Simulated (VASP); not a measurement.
Method: PBEsol GGA with spin-orbit coupling, VASP's PBE PAW potentials (set 64) (plane waves; VASP 6.6.1).

VASP input:

**POSCAR**
```
GeMo3
1
    4.8999460000     0.0000000000     0.0000000000
    0.0000000000     4.8999460000     0.0000000000
    0.0000000000     0.0000000000     4.8999460000
Ge Mo
2 6
Direct
  0.0000000000   0.0000000000   0.0000000000
  0.5000000000   0.5000000000   0.5000000000
  0.2500000000   0.0000000000   0.5000000000
  0.7500000000   0.0000000000   0.5000000000
  0.5000000000   0.7500000000   0.0000000000
  0.5000000000   0.2500000000   0.0000000000
  0.0000000000   0.5000000000   0.7500000000
  0.0000000000   0.5000000000   0.2500000000
```

### INCAR
```
ALGO=Normal
EDIFF=1E-6
ENCUT=300
GGA=PS
GGA_COMPAT=.FALSE.
ISIF=2
ISMEAR=-1
LASPH=.TRUE.
LCHARG=.FALSE.
LMAXMIX=4
LNONCOLLINEAR=.TRUE.
LORBIT=11
LREAL=.FALSE.
LSORBIT=.TRUE.
LWAVE=.FALSE.
MAGMOM=24*0.0
NELM=100
PREC=Accurate
SIGMA=0.1
SYSTEM=GeMo3
```

**KPOINTS**
```
Automatic mesh
0
G
 5 5 5
0 0 0
```

POTCAR, in this order: Ge_d Mo_sv (PBE.64 set). Program: vasp_ncl.

Output of the run:

### OSZICAR
```
       N       E                     dE             d eps       ncg     rms          rms(c)
DAV:   1     0.168878302569E+04    0.16888E+04   -0.39491E+04  3876   0.246E+03
DAV:   2     0.191037144320E+03   -0.14977E+04   -0.14233E+04  2720   0.808E+02
DAV:   3    -0.607190089825E+02   -0.25176E+03   -0.23344E+03  2870   0.235E+02
DAV:   4    -0.860352520497E+02   -0.25316E+02   -0.24182E+02  3370   0.713E+01
DAV:   5    -0.870501278362E+02   -0.10149E+01   -0.99444E+00  3304   0.134E+01    0.434E+01
DAV:   6    -0.833500595989E+02    0.37001E+01   -0.10763E+01  2984   0.143E+01    0.126E+01
DAV:   7    -0.829702029672E+02    0.37986E+00   -0.15132E+00  3328   0.524E+00    0.306E+00
DAV:   8    -0.829203095795E+02    0.49893E-01   -0.99883E-02  3544   0.166E+00    0.162E+00
DAV:   9    -0.829124256252E+02    0.78840E-02   -0.23842E-02  3592   0.608E-01    0.289E-01
DAV:  10    -0.829116210321E+02    0.80459E-03   -0.48221E-03  3680   0.539E-01    0.145E-01
DAV:  11    -0.829115834871E+02    0.37545E-04   -0.39754E-04  3560   0.148E-01    0.600E-02
DAV:  12    -0.829115877289E+02   -0.42418E-05   -0.28537E-05  3704   0.456E-02    0.209E-02
DAV:  13    -0.829115873422E+02    0.38666E-06   -0.53926E-06  2720   0.104E-02
   1 F= -.82911587E+02 E0= -.82858840E+02  d E =-.105494E+00  mag=     0.0000    -0.0000     0.0000
```

File OUTCAR:
```
------------------------ aborting loop because EDIFF is reached ----------------------------------------
  FORCE on cell =-STRESS in cart. coord.  units (eV):
  Direction    XX          YY          ZZ          XY          YZ          ZX
  --------------------------------------------------------------------------------------
  Total        0.5057543      0.5057543      0.5057543     -0.0000000      0.0000000      0.0000000
  in kB        6.8877333      6.8877333      6.8877333     -0.0000000      0.0000000      0.0000000
  external PRESSURE =       6.8877333 kB  Pullay stress =       0.0000000 kB
  volume of cell :      117.65
      direct lattice vectors                 reciprocal lattice vectors
     4.899946000  0.000000000  0.000000000     0.204083882  0.000000000  0.000000000
     0.000000000  4.899946000  0.000000000     0.000000000  0.204083882  0.000000000
     0.000000000  0.000000000  4.899946000     0.000000000  0.000000000  0.204083882
  FREE ENERGIE OF THE ION-ELECTRON SYSTEM (eV)
  ---------------------------------------------------
  free  energy   TOTEN  =       -82.9115873422 eV

  energy  without entropy=      -82.8060932839  energy(sigma->0) =      -82.85884031

 total charge

# of ion       s       p       d       tot
------------------------------------------
    1        1.064   1.353  10.129  12.546
    2        1.064   1.353  10.129  12.546
    3        2.330   6.193   4.097  12.620
    4        2.330   6.193   4.097  12.620
    5        2.330   6.193   4.097  12.620
    6        2.330   6.193   4.097  12.620
    7        2.330   6.193   4.097  12.620
    8        2.330   6.193   4.097  12.620
--------------------------------------------------
tot         16.109  39.862  44.839 100.810

 magnetization (x)

# of ion       s       p       d       tot
------------------------------------------
    1        0.000  -0.000   0.000  -0.000
    2       -0.000   0.000   0.000   0.000
    3        0.000   0.000   0.000   0.000
    4        0.000   0.000  -0.000  -0.000
    5        0.000  -0.000  -0.000  -0.000
    6        0.000   0.000  -0.000  -0.000
    7        0.000   0.000   0.000   0.000
    8       -0.000   0.000  -0.000  -0.000
--------------------------------------------------
tot          0.000   0.000  -0.000  -0.000

 magnetization (y)

# of ion       s       p       d       tot
------------------------------------------
    1        0.000   0.000   0.000   0.000
    2       -0.000   0.000  -0.000  -0.000
    3        0.000   0.000   0.000   0.000
    4        0.000   0.000   0.000   0.000
    5       -0.000   0.000   0.000   0.000
    6       -0.000   0.000   0.000  -0.000
    7        0.000  -0.000  -0.000  -0.000
    8        0.000   0.000   0.000   0.000
--------------------------------------------------
tot         -0.000  -0.000  -0.000  -0.000

 magnetization (z)

# of ion       s       p       d       tot
------------------------------------------
    1       -0.000  -0.000   0.000  -0.000
    2        0.000  -0.000   0.000  -0.000
    3        0.000   0.000   0.000   0.000
    4        0.000   0.000  -0.000  -0.000
    5        0.000   0.000  -0.000  -0.000
    6        0.000   0.000  -0.000  -0.000
    7        0.000   0.000   0.000   0.000
    8        0.000   0.000   0.000   0.000
--------------------------------------------------
tot          0.000   0.000  -0.000  -0.000

 Ion:    1  E_soc:     -0.0185353

 Ion:    2  E_soc:     -0.0185353

 Ion:    3  E_soc:     -0.2030546

 Ion:    4  E_soc:     -0.2030546

 Ion:    5  E_soc:     -0.2030546

 Ion:    6  E_soc:     -0.2030546

 Ion:    7  E_soc:     -0.2030546

 Ion:    8  E_soc:     -0.2030546
```
(Selected blocks of OUTCAR.)

File OUTCAR:
```
 val. band max:       12.5348384660   @ k =   0.2000   0.2000   0.2000

 cond. band min:      12.7240433715   @ k =   0.4000   0.4000   0.2000


 Fermi energy:        12.5936267494

 k-point     1 :       0.0000    0.0000    0.0000
  band No.  band energies     occupation
      1     -48.6282      1.00000
      2     -48.6282      1.00000
      3     -48.5137      1.00000
      4     -48.5137      1.00000
      5     -48.5137      1.00000
      6     -48.5137      1.00000
      7     -48.1871      1.00000
      8     -48.1871      1.00000
      9     -48.1871      1.00000
     10     -48.1871      1.00000
     11     -48.1871      1.00000
     12     -48.1871      1.00000
     13     -24.6992      1.00000
     14     -24.6992      1.00000
     15     -24.6992      1.00000
     16     -24.6992      1.00000
     17     -24.6146      1.00000
     18     -24.6146      1.00000
     19     -24.1460      1.00000
     20     -24.1460      1.00000
     21     -24.1460      1.00000
     22     -24.1460      1.00000
     23     -23.8012      1.00000
     24     -23.8012      1.00000
     25     -22.3821      1.00000
     26     -22.3821      1.00000
     27     -22.3821      1.00000
     28     -22.3821      1.00000
     29     -22.3692      1.00000
     30     -22.3692      1.00000
     31     -22.1698      1.00000
     32     -22.1698      1.00000
     33     -21.7621      1.00000
     34     -21.7621      1.00000
     35     -21.7621      1.00000
     36     -21.7621      1.00000
     37     -21.5985      1.00000
     38     -21.5985      1.00000
     39     -21.5985      1.00000
     40     -21.5985      1.00000
     41     -21.4767      1.00000
     42     -21.4767      1.00000
     43     -20.9832      1.00000
     44     -20.9832      1.00000
     45     -20.9788      1.00000
     46     -20.9788      1.00000
     47     -20.9788      1.00000
     48     -20.9788      1.00000
     49     -12.4490      1.00000
     50     -12.4490      1.00000
     51     -12.4490      1.00000
...
```

GeMo3 is a metal here: the "val. band max" and "cond. band min" lines only give the levels next to the Fermi energy on the coarse 5×5×5 mesh, not the edges of a gap.

At this cut-off the stress carries a Pulay error, which pulls relaxed volumes low.

The structure comes from a computed database's GeMo3 entry (Pm-3n); how it stands against other phases isn't given here. The cell was not relaxed at this level. The run is one of a series of settings (GGA_COMPAT = .FALSE., LNONCOLLINEAR = .TRUE., LSORBIT = .TRUE., MAGMOM = 0.0 0.0 0.0 0.0 0.0 0.0 0.0 0.0 0.0 0.0 0.0 0.0 0.0 0.0 0.0 0.0 0.0 0.0 0.0 0.0 0.0 0.0 0.0 0.0, program vasp_ncl against the base run), some of them coarse on purpose.
